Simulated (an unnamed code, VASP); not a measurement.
## Cross-check of Ta2NO2 between VASP and the unnamed code

Wanted: the spread between two codes on one cell, functional and k mesh. The cell is taken from a series of runs on this material, whose earlier steps may have relaxed, scaled, displaced or heated it; both programs get it as it stands.

Calculated with the unnamed code; plane waves, with VASP 6.6.1 beside it; PBEsol.

## 1. The structure

The cell holds 10 atoms: 2 N, 4 Ta and 4 O. Its edges and angles: a = 3.101 Å, b = 5.372 Å, c = 32.600 Å, α = 90.0°, β = 90.0°, γ = 90.0°. It derives from Ta2NO2. Vacuum lies along c.

## 2. The unnamed code: single point, PBEsol, pair 1

The unnamed code runs on its PAW soft_1 files.

With cell and atoms fixed, the geometry can't cause a difference; cores, projectors, grids and the points listed under the comparison can.

Input file input.yaml:

```yaml
crystal:
  lattice:
    - [3.1012477371, 0.0, 0.0]
    - [0.0, 5.3715186475, 0.0]
    - [0.0, 0.0, 32.6]
  atoms:
    - { symbol: "N", position: [0.5, 0.5, 0.3067484663] }
    - { symbol: "N", position: [0.0, 0.0, 0.3067484663] }
    - { symbol: Ta, position: [0.0, 0.3333333333, 0.3430484821] }
    - { symbol: Ta, position: [0.5, 0.8333333333, 0.3430484821] }
    - { symbol: Ta, position: [0.5, 0.1666666667, 0.2704484504] }
    - { symbol: Ta, position: [1.0, 0.6666666667, 0.2704484504] }
    - { symbol: O, position: [0.5, 0.1666666667, 0.3761112037] }
    - { symbol: O, position: [1.0, 0.6666666667, 0.3761112037] }
    - { symbol: O, position: [0.0, 0.3333333333, 0.2373857288] }
    - { symbol: O, position: [0.5, 0.8333333333, 0.2373857288] }
  periodic: [true, true, false]
kpoints:
  mp_grid: { grid: [12, 8, 1] }
hamiltonian:
  xc: pbesol
  pseudopotentials: { kind: paw, paw: { folder: soft_1 }, xc_functional: pbe }
scf:
  occupations: { method: methfessel_paxton, width: 0.2 }
output:
  forces: true
  stress: true
  eigenvalues: true
```

Started as:

```sh
> dft run input.yaml --threads 4 --pin off --max-ram 16384MiB --backend cpu --events-out ev --progress --plain --runs-dir out
```

Numbers of over 12 decimals in the logs are rounded to 6 here.

What it wrote:

```text
Engine: dft, aarch64-unknown-linux-gnu
Pseudopotentials: kind: paw
Pseudopotential: N, paw, valence charge 5, recommended cutoff 420 eV (normal), soft_1/N.paw
Pseudopotential: Ta, paw, valence charge 13, recommended cutoff 420 eV (normal), soft_1/Ta.paw
Pseudopotential: O, paw, valence charge 6, recommended cutoff 420 eV (normal), soft_1/O.paw
Functional definition: PBEsol
  exchange = pbesol_x
  correlation = pbesol_c
Crystal: 10 atoms, lattice volume = 543.064 Å³
Basis set: ecut = 420 eV, 10623 PW (Γ), exchange–correlation on 48×72×450 points (8 copies of the dense FFT grid, shifted against one another)
Bands: 53, of which v1, the nominal top of the filled ones, is band 43 counted from 1 (42 counted from 0)
Symmetry: 8 space group operations
Space group: P-3m1 (ITA 164), of the structure as read, at distance tolerance 8.2e-5 Å
k-points: 35 of 96
Non-local potential: N, projectors of the file, l = 0: 2, l = 1: 2, l = 2: 1
Non-local potential: Ta, projectors of the file, l = 0: 3, l = 1: 2, l = 2: 2, l = 3: 1
Non-local potential: O, projectors of the file, l = 0: 2, l = 1: 2, l = 2: 1
PAW form: soft (Blöchl's): semilocal exchange-correlation on the pseudo side does not see the compensation charge
PAW frozen core: N, regenerated for the run's functional, and the local potential with it (the file was generated under x = pbe(κ = 0.804, μ = 0.219515), c = pbe(β = 0.066725))
PAW frozen core: Ta, regenerated for the run's functional, and the local potential with it (the file was generated under x = pbe(κ = 0.804, μ = 0.219515), c = pbe(β = 0.066725))
PAW frozen core: O, regenerated for the run's functional, and the local potential with it (the file was generated under x = pbe(κ = 0.804, μ = 0.219515), c = pbe(β = 0.066725))
PAW one-centre angular grid: N, 110 points (default); XC on 64 Gauss nodes
PAW one-centre angular grid: Ta, 590 points (default); XC on 64 Gauss nodes
PAW one-centre angular grid: O, 110 points (default); XC on 64 Gauss nodes
Initial density: superposition of atomic densities (neutral atoms: chi_scale 0, normalization atom)
Initial wavefunctions: pseudopotential atomic-orbital guess
Functional: x = pbesol(κ = 0.804, μ = 0.123457), c = pbesol(β = 0.046)
SCF iter   1: F=—  HF=-42247.983478 eV  |F-HF|=—  |Δ(HF+E_count)|=         —  Δρ=7.26e-2  dr2=3.26e1  ethr=3.10e-3  ⟨swp⟩=10.9  Hψ=12074  notcnv=0
preconditioner: auto → LDOS  [metal: Δε(μ)=0.027 eV  Ē_g=12.325 eV  σ=0.200 eV  W_gap=0.12  n_scr=54 (ndim 8)  ℏωp=11.7 eV  f_vac=0.763  D(μ)=2.23/eV (n_scr^D=8)  β→1.0]
SCF iter   2: F=—  HF=-42246.941938 eV  |F-HF|=—  |Δ(HF+E_count)|=    1.04e0  S|Δr|=    0.00e0  Δρ=8.98e-2  dr2=3.71e1  ethr=3.10e-3  ⟨swp⟩=6.6  Hψ=7301  notcnv=0  defer=91
SCF iter   3: F=—  HF=-42239.157101 eV  |F-HF|=—  |Δ(HF+E_count)|=    7.78e0  S|Δr|=    0.00e0  Δρ=7.60e-3  dr2=2.21e-1  ethr=3.10e-3  ⟨swp⟩=6.2  Hψ=6757  notcnv=0  defer=51
SCF iter   4: F=—  HF=-42239.139255 eV  |F-HF|=—  |Δ(HF+E_count)|=   1.78e-2  S|Δr|=    0.00e0  Δρ=2.26e-3  dr2=4.89e-2  ethr=2.57e-4  ⟨swp⟩=3.4  Hψ=4405  notcnv=0  defer=61
SCF iter   5: F=—  HF=-42239.131266 eV  |F-HF|=—  |Δ(HF+E_count)|=   7.99e-3  S|Δr|=    0.00e0  Δρ=9.14e-4  dr2=5.83e-3  ethr=5.68e-5  ⟨swp⟩=3.1  Hψ=3510  notcnv=0  defer=61
SCF iter   6: F=—  HF=-42239.130817 eV  |F-HF|=—  |Δ(HF+E_count)|=   4.49e-4  S|Δr|=    0.00e0  Δρ=2.45e-4  dr2=3.15e-4  ethr=6.78e-6  ⟨swp⟩=3.6  Hψ=4150  notcnv=0  defer=61
SCF iter   7: F=—  HF=-42239.130776 eV  |F-HF|=—  |Δ(HF+E_count)|=   4.06e-5  S|Δr|=    0.00e0  Δρ=8.88e-5  dr2=5.28e-5  ethr=3.66e-7  ⟨swp⟩=3.5  Hψ=4218  notcnv=0  defer=61
SCF iter   8: F=—  HF=-42239.130786 eV  |F-HF|=—  |Δ(HF+E_count)|=   9.49e-6  S|Δr|=    0.00e0  Δρ=1.48e-5  dr2=1.25e-6  ethr=6.14e-8  ⟨swp⟩=3.9  Hψ=4502  notcnv=0  defer=57
SCF iter   9: F=-42239.130786 eV  HF=-42239.130786 eV  |F-HF|=1.66e-7  |Δ(HF+E_count)|=   2.11e-7  S|Δr|=    0.00e0  Δρ=2.94e-6  dr2=4.38e-8  ethr=1.16e-10  ⟨swp⟩=23.7  Hψ=17328  notcnv=0
SCF 1 converged in 9 iterations: F = -42239.130786 eV  dr2 = 4.38e-8
  greatest PAW one-centre occupation: 0.999 electrons in one spin orbital (limit 2), on the Ta atom at site 5 (counted from 0), in its partial waves of l = 0
SCF converged after 9 iterations
Stability not checked: this state was not tested for a lower state beside it, because cold or Methfessel-Paxton smearing, or corrected tetrahedra, fill the levels in a way that the test cannot read (fill_not_monotonic; see scf.lower_state_search)
Free energy (F): -42239.130786 eV
Harris-Foulkes:  -42239.130786 eV  (|F-HF|=1.66e-7)
Internal energy: -42239.129427 eV  (E = F + TS)
E sigma→0 (E₀):  -42239.130446 eV
Entropy (-TS):   -0.001359 eV (-0.136 meV/atom)
Fermi energy:    -5.289321 eV
--- Per-component energies (eV) ---
  E_band       = -2333.021179
  E_kinetic    = 2507.225679
  E_local      = -258049.711328  (includes V_loc(G=0)·N_el)
  E_nonlocal   = 247.984925
  E_hartree    = 127521.978549
  E_xc         = -1678.158212
  E_vxc        = -1449.762588  (∫ρ·V_xc dr)
  E_paw        = -33599.465276  (= ΣΔE_a)
  E_vpaw       = -632.671642  (= ΣTr[D̂ρ^β])
  E_aug_tail   = 0.004991  (compensation charges beyond the density's cutoff)
  E_ewald      = 120809.959045
  E_core_change = 1.052201  (= ΣΔE_core)
  E_smearing   = -0.001359  (= −TS)
  E_closure    = 0.000000  (closes the sum)
  Σ components = -42239.130786   (vs F -42239.130786, Δ=0.00e0)
--- Forces (eV/Å), atoms counted from 1 ---
  atom   1  N     -0.00000000     0.00000000     0.00000000
  atom   2  N      0.00000000     0.00000000     0.00000000
  atom   3  Ta     0.00000000    -0.02164077    -0.00112271
  atom   4  Ta     0.00000000    -0.02164077    -0.00112271
  atom   5  Ta     0.00000000     0.02164077     0.00112271
  atom   6  Ta     0.00000000     0.02164077     0.00112271
  atom   7  O     -0.00000000     0.01811463    -0.00202281
  atom   8  O     -0.00000000     0.01811463    -0.00202281
  atom   9  O      0.00000000    -0.01811463     0.00202281
  atom  10  O      0.00000000    -0.01811463     0.00202281
  max |Σ_I F_I| component: 3.47e-18 eV/Å
--- 2D stress c σ (N/m, compression-positive) ---
       -0.203848       0.000000       0.000000
        0.000000       0.228595       0.000000
        0.000000       0.000000       0.000000
  P = ½ c Tr σ = 0.0124 N/m
--- Band table (eV; the first three rows and the last of 35) ---
  k-point 0: bands = [... 39 lower, -9.1647, -7.6081, -6.5755, -6.5734, -5.6638, -4.1152, -3.8479, -3.8462, ... 6 higher]
  k-point 1: bands = [... 39 lower, -9.2336, -7.5960, -6.5412, -6.3910, -5.6652, -4.0786, -3.7969, -3.7794, ... 6 higher]
  k-point 2: bands = [... 39 lower, -9.0579, -7.5379, -6.6842, -5.9696, -5.4889, -4.0477, -3.8850, -3.8337, ... 6 higher]
  k-point 34: bands = [... 39 lower, -9.5190, -7.6063, -7.6063, -4.1133, -4.1133, -3.3990, -3.3990, -3.2743, ... 6 higher]
```

Elapsed: 23 s, on 4 threads of Arm Neoverse V2, shared host; peak memory 1.5 GiB.

## 3. VASP: single point, PBEsol, pair 1

The same cell, functional, mesh and smearing now go to VASP, with its own data sets.

Lines of VASP's logs that name or quote its potential files are left out.

Input file INCAR:

```
SYSTEM = Ta2NO2
PREC = Accurate
ENCUT = 520
EDIFF = 1E-06
NELM = 120
ISMEAR = 1
SIGMA = 0.2
LREAL = .FALSE.
ALGO = Normal
GGA = PS
NBANDS = 49
LASPH = .TRUE.
LORBIT = 11
LWAVE = .FALSE.
LCHARG = .FALSE.
ISIF = 2
LDIPOL = .TRUE.
IDIPOL = 3
DIPOL = 0.5 0.5 0.307
LVHAR = .TRUE.
GGA_COMPAT = .FALSE.
NELMDL = -8
KPAR = 2
```

Input file POSCAR:

```
Ta2NO2
1.0
    3.1012477371      0.0000000000      0.0000000000
    0.0000000000      5.3715186475      0.0000000000
    0.0000000000      0.0000000000     32.6000000000
N Ta O
2 4 4
Direct
    0.5000000000      0.5000000000      0.3067484663
    0.0000000000      0.0000000000      0.3067484663
    0.0000000000      0.3333333333      0.3430484821
    0.5000000000      0.8333333333      0.3430484821
    0.5000000000      0.1666666667      0.2704484504
    0.0000000000      0.6666666667      0.2704484504
    0.5000000000      0.1666666667      0.3761112037
    0.0000000000      0.6666666667      0.3761112037
    0.0000000000      0.3333333333      0.2373857288
    0.5000000000      0.8333333333      0.2373857288
```

Input file KPOINTS:

```
Automatic mesh
0
Gamma
12 8 1
0 0 0
```

PAW data sets: N, Ta_pv and O (PBE family, release 64).

Started as:

```sh
> mpirun -np 2 vasp_std
```

What it wrote:

```text
[banner, memory and clock lines left out]
running    2 mpi-ranks, on    1 nodes
 distrk:  each k-point on    1 cores,    2 groups
 distr:  one band on    1 cores,    1 groups

 POSCAR found type information on POSCAR N TaO
 POSCAR found :  3 types and      10 ions
|                                                                             |
|               ----> ADVICE to this user running VASP <----                  |
|                                                                             |
|     You enforced a specific xc type in the INCAR file but a different       |
|     [... a line on the potential file left out ...]
|     I HOPE YOU KNOW WHAT YOU ARE DOING!                                     |
|                                                                             |

 LDA part: xc-table for (Slater+PW92), standard interpolation
 POSCAR, INCAR and KPOINTS ok, starting setup
 FFT: planning ... GRIDC
 FFT: planning ... GRID_SOFT
 FFT: planning ... GRID
 WAVECAR not read
 entering main loop
       N       E                     dE             d eps       ncg     rms          rms(c)
DAV:   1     0.730511420887E+03    0.73051E+03   -0.38852E+04  4270   0.129E+03
DAV:   2    -0.280013672719E+02   -0.75851E+03   -0.74172E+03  4681   0.328E+02
DAV:   3    -0.118513019775E+03   -0.90512E+02   -0.89189E+02  4040   0.113E+02
DAV:   4    -0.121895189013E+03   -0.33822E+01   -0.33490E+01  4523   0.231E+01
DAV:   5    -0.121971650887E+03   -0.76462E-01   -0.76174E-01  4340   0.323E+00
DAV:   6    -0.121974288982E+03   -0.26381E-02   -0.26345E-02  4500   0.594E-01
DAV:   7    -0.121974401852E+03   -0.11287E-03   -0.11278E-03  4348   0.109E-01
DAV:   8    -0.121974407838E+03   -0.59863E-05   -0.59818E-05  4060   0.241E-02    0.545E+01
DAV:   9    -0.108016176155E+03    0.13958E+02   -0.79896E+01  4127   0.422E+01    0.244E+01
DAV:  10    -0.107572344847E+03    0.44383E+00   -0.72768E+00  4063   0.130E+01    0.111E+01
DAV:  11    -0.107387717305E+03    0.18463E+00   -0.95331E-01  4481   0.576E+00    0.729E-01
DAV:  12    -0.107384094567E+03    0.36227E-02   -0.79159E-02  4131   0.141E+00    0.379E-01
DAV:  13    -0.107383599828E+03    0.49474E-03   -0.40133E-02  4522   0.910E-01    0.393E-01
DAV:  14    -0.107381457435E+03    0.21424E-02   -0.94065E-03  4491   0.469E-01    0.100E-01
[...]
DAV:  22    -0.107382417233E+03   -0.91057E-04   -0.27892E-06  3133   0.527E-03    0.177E-03
DAV:  23    -0.107382449337E+03   -0.32104E-04   -0.10472E-06  2573   0.405E-03    0.276E-03
DAV:  24    -0.107382468067E+03   -0.18730E-04   -0.13156E-06  2617   0.506E-03    0.935E-04
DAV:  25    -0.107382472809E+03   -0.47423E-05   -0.40361E-07  2274   0.272E-03    0.128E-03
DAV:  26    -0.107382475294E+03   -0.24844E-05   -0.18801E-07  2235   0.188E-03    0.368E-04
DAV:  27    -0.107382476599E+03   -0.13052E-05   -0.12420E-07  2230   0.136E-03    0.362E-04
DAV:  28    -0.107382477694E+03   -0.10948E-05   -0.72453E-08  2219   0.893E-04    0.175E-04
DAV:  29    -0.107382478190E+03   -0.49610E-06   -0.39184E-08  2195   0.465E-04
   1 F= -.10738248E+03 E0= -.10738202E+03  d E =-.138729E-02
```

OUTCAR, selected parts (step 3):

```text
ion  position               nearest neighbor table
   1  0.500  0.500  0.307-   4 2.15   3 2.15   3 2.15   5 2.15   6 2.15   6 2.15
   2  0.000  0.000  0.307-   3 2.15   4 2.15   4 2.15   6 2.15   5 2.15   5 2.15
   3  0.000  0.333  0.343-   7 2.09   7 2.09   8 2.09   2 2.15   1 2.15   1 2.15   5 2.97   5 2.97
                             6 2.97   4 3.10   4 3.10   4 3.10   4 3.10
   4  0.500  0.833  0.343-   8 2.09   8 2.09   7 2.09   1 2.15   2 2.15   2 2.15   6 2.97   6 2.97
                             5 2.97   3 3.10   3 3.10   3 3.10   3 3.10
   5  0.500  0.167  0.270-   9 2.09   9 2.09  10 2.09   1 2.15   2 2.15   2 2.15   3 2.97   3 2.97
                             4 2.97   6 3.10   6 3.10   6 3.10   6 3.10
   6  0.000  0.667  0.270-  10 2.09  10 2.09   9 2.09   2 2.15   1 2.15   1 2.15   4 2.97   4 2.97
                             3 2.97   5 3.10   5 3.10   5 3.10   5 3.10
   7  0.500  0.167  0.376-   3 2.09   3 2.09   4 2.09
   8  0.000  0.667  0.376-   4 2.09   4 2.09   3 2.09
   9  0.000  0.333  0.237-   5 2.09   5 2.09   6 2.09
  10  0.500  0.833  0.237-   6 2.09   6 2.09   5 2.09

  LATTYP: Found a simple orthorhombic cell.
 ALAT       =     3.1012477371
 B/A-ratio  =     1.7320508076
 C/A-ratio  =    10.5118980370

 Subroutine GETGRP returns: Found  4 space group operations
 (whereof  2 operations were pure point group operations)

The static configuration has the point symmetry C_1h.
 The point group associated with its full space group is C_2h.

 Found     35 irreducible k-points:

   k-points           NKPTS =     35   k-points in BZ     NKDIM =     35   number of bands    NBANDS=     49

   dimension x,y,z NGX =    24 NGY =   40 NGZ =  250
   dimension x,y,z NGXF=    48 NGYF=   80 NGZF=  500

   ENCUT  =  520.0 eV  38.22 Ry    6.18 a.u.   5.77  9.99 60.61*2*pi/ulx,y,z

   NELECT =      78.0000    total number of electrons

 k-points in reciprocal lattice and weights: Automatic mesh
   0.00000000  0.00000000  0.00000000       0.010
   0.08333333  0.00000000  0.00000000       0.021
   0.16666667  0.00000000  0.00000000       0.021
   0.25000000  0.00000000  0.00000000       0.021
   0.33333333  0.00000000  0.00000000       0.021
   0.41666667  0.00000000  0.00000000       0.021
   0.50000000  0.00000000  0.00000000       0.010
   0.00000000  0.12500000  0.00000000       0.021
   0.08333333  0.12500000  0.00000000       0.042
[...]
0.41666667  0.50000000  0.00000000       0.021
   0.50000000  0.50000000  0.00000000       0.010

 dipolmoment           0.000000      0.000000      0.000003 electrons x Angstroem

 average (electrostatic) potential at core
       1 -73.7360       2 -73.7360       3 -46.8622       4 -46.8622       5 -46.8622
       6 -46.8622       7 -79.3547       8 -79.3547       9 -79.3547      10 -79.3547

 E-fermi :  -2.8265

 k-point     1 :       0.0000    0.0000    0.0000
  band No.  band energies     occupation
    ...
     36      -6.6760      2.00000
     37      -5.1348      2.00000
     38      -4.1294      2.00000
     39      -4.1273      2.00000
     40      -3.2017      2.02337
     41      -1.6621     -0.00000
     42      -1.4040     -0.00000
     43      -1.4023     -0.00000
     44      -0.9432     -0.00000
     45      -0.8277     -0.00000
    ...

 k-point     2 :       0.0833    0.0000    0.0000
  band No.  band energies     occupation
    ...
     36      -6.6976      2.00000
     37      -4.8709      2.00000
     38      -4.0263      2.00000
     39      -3.9603      2.00000
     40      -3.1847      2.02955
     41      -1.5950     -0.00000
     42      -1.3395     -0.00000
     43      -1.3091     -0.00000
     44      -1.1060     -0.00000
     45      -1.0788     -0.00000
    ...

 k-point     3 :       0.1667    0.0000    0.0000
  band No.  band energies     occupation
    ...
     35      -7.1074      2.00000
     36      -6.5203      2.00000
     37      -4.2926      2.00000
     38      -3.9938      2.00000
     39      -3.8308      2.00000
     40      -2.7527      0.42012
     41      -1.7485     -0.00000
     42      -1.6481     -0.00000
     43      -1.1378     -0.00000
     44      -1.1068     -0.00000
    ...

  Total        0.7570410      1.2009152      0.5581748      0.0000000      0.0624884      0.0000000
  in kB        2.2334632      3.5430051      1.6467576      0.0000000      0.1843567      0.0000000
  external PRESSURE =       2.4744087 kB  Pullay stress =       0.0000000 kB

  energy-cutoff  :      520.00
  volume of cell :      543.06
      direct lattice vectors                 reciprocal lattice vectors
     3.101247737  0.000000000  0.000000000     0.322450860  0.000000000  0.000000000
     0.000000000  5.371518648  0.000000000     0.000000000  0.186167091  0.000000000
     0.000000000  0.000000000 32.600000000     0.000000000  0.000000000  0.030674847

 POSITION                                       TOTAL-FORCE (eV/Angst)
 -----------------------------------------------------------------------------------
      1.55062      2.68576     10.00000         0.000000      0.000000      0.000000
      0.00000      0.00000     10.00000         0.000000      0.000000      0.000000
      0.00000      1.79051     11.18338        -0.000000     -0.020963     -0.002649
      1.55062      4.47627     11.18338        -0.000000     -0.020963     -0.002649
      1.55062      0.89525      8.81662         0.000000      0.020963      0.002649
      0.00000      3.58101      8.81662         0.000000      0.020963      0.002649
      1.55062      0.89525     12.26123         0.000000      0.018476      0.079326
      0.00000      3.58101     12.26123         0.000000      0.018476      0.079326
      0.00000      1.79051      7.73877         0.000000     -0.018476     -0.079326
      1.55062      4.47627      7.73877        -0.000000     -0.018476     -0.079326
 -----------------------------------------------------------------------------------
    total drift:                                0.000000      0.000008      0.000044

  FREE ENERGIE OF THE ION-ELECTRON SYSTEM (eV)
  ---------------------------------------------------
  free  energy   TOTEN  =      -107.3824781898 eV

  energy  without entropy=     -107.3810909041  energy(sigma->0) =     -107.38201576

 vacuum level on the upper side and lower side of the slab         2.503         2.503

 total charge
# of ion       s       p       d       tot
------------------------------------------
    1        1.237   2.565   0.000   3.802
    2        1.237   2.565   0.000   3.802
    3        0.297   6.265   2.387   8.949
    4        0.297   6.265   2.387   8.949
    5        0.297   6.265   2.387   8.949
    6        0.297   6.265   2.387   8.949
    7        1.562   3.452   0.000   5.015
    8        1.562   3.452   0.000   5.015
    9        1.562   3.452   0.000   5.015
   10        1.562   3.452   0.000   5.015
--------------------------------------------------
tot          9.910  43.999   9.547  63.456

[... 3 further parts left out ...]
```

The run ends at a pressure of 0.25 GPa, with forces up to 0.081 eV/Å.

## 4. Comparison

Known differences besides the potentials themselves: the unnamed code cuts the interaction across the vacuum, VASP repeats the sheet with a dipole correction (LDIPOL); the data sets hold 86 valence electrons in the unnamed code (on its PAW soft_1 files) and 78 in VASP; the cutoff is 420 eV in the unnamed code and 520 eV in VASP; the unnamed code makes its cores anew for this functional, VASP keeps those of its PBE data sets. Total energies have different zeros and are not compared.

Forces (eV/Å; atoms numbered as in POSCAR):

| atom | unnamed code x, y, z | VASP x, y, z |
| --- | --- | --- |
| N1 | 0.000, 0.000, 0.000 | 0.000, 0.000, 0.000 |
| N2 | 0.000, 0.000, 0.000 | 0.000, 0.000, 0.000 |
| Ta3 | 0.000, -0.022, -0.001 | 0.000, -0.021, -0.003 |
| Ta4 | 0.000, -0.022, -0.001 | 0.000, -0.021, -0.003 |
| Ta5 | 0.000, 0.022, 0.001 | 0.000, 0.021, 0.003 |
| Ta6 | 0.000, 0.022, 0.001 | 0.000, 0.021, 0.003 |
| O7 | 0.000, 0.018, -0.002 | 0.000, 0.018, 0.079 |
| O8 | 0.000, 0.018, -0.002 | 0.000, 0.018, 0.079 |
| O9 | 0.000, -0.018, 0.002 | 0.000, -0.018, -0.079 |
| O10 | 0.000, -0.018, 0.002 | 0.000, -0.018, -0.079 |

The forces differ by 30 meV/Å r.m.s., where the r.m.s. force is 0.010 eV/Å in the unnamed code and 0.031 eV/Å in VASP: the atoms lie near their places of rest in the unnamed code, so a percentage would say little (all taken over all components). Where the cell holds vacuum, a pressure given here is an average over it and none of the material.

## 5. Further runs

Further runs change the set-up of one program: the unnamed code's method, potentials or start, or VASP's data sets, cutoff or form of LDA. The table gives that difference for each run.

```
                                      run  r.m.s. force difference (meV/Å)
                                 as above                               30
VASP with the data sets N, Ta_sv_GW and O                               15
```

[end of part 1 of 2]

[Lines on the potential files, build, host, timing and source positions are cut from VASP's logs without a mark.]

[Logs are printed without paths, hosts, clocks, repeated set-up lines and the standing remarks that a program may print on its own settings, such as how far it seeks lower states.]

[Hosts, paths, dates, database ids (printed as entryN), source tags and the programs' standing remarks are cut or masked in the printed files.]

[VASP runs that did not converge can be left out without a line of their own.]
